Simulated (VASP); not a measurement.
A cell of In (bct) near equilibrium:

```
In
1.0
   -1.61842     1.61842     2.50457
    1.61842    -1.61842     2.50457
    1.61842     1.61842    -2.50457
In
1
Direct
  0.00000   0.00000   0.00000
```

All values below come from r2SCAN meta-GGA, VASP's PBE PAW potentials (set 64) (plane waves; VASP 6.6.1).

```json
[
 {"run": "as it is", "ΔE (meV/atom)": "0.0", "σxx": "0.07", "σyy": "0.07", "σzz": "0.04", "largest shear component, with its sign (GPa)": "0.00", "largest force (eV/Å)": "0.000"},
 {"run": "after one change", "ΔE (meV/atom)": "0.5", "σxx": "-0.57", "σyy": "-0.57", "σzz": "-0.55", "largest shear component, with its sign (GPa)": "0.00", "largest force (eV/Å)": "0.000"}
]
```
Stress is in GPa, positive when the cell is compressed.

Q: Name the change that produced these shifts.
A) isotropic strain of -1.5 %
B) isotropic strain of -1.0 %
C) isotropic strain of +0.5 %

A: C, isotropic strain of +0.5 %

The compound is In in the bct structure.
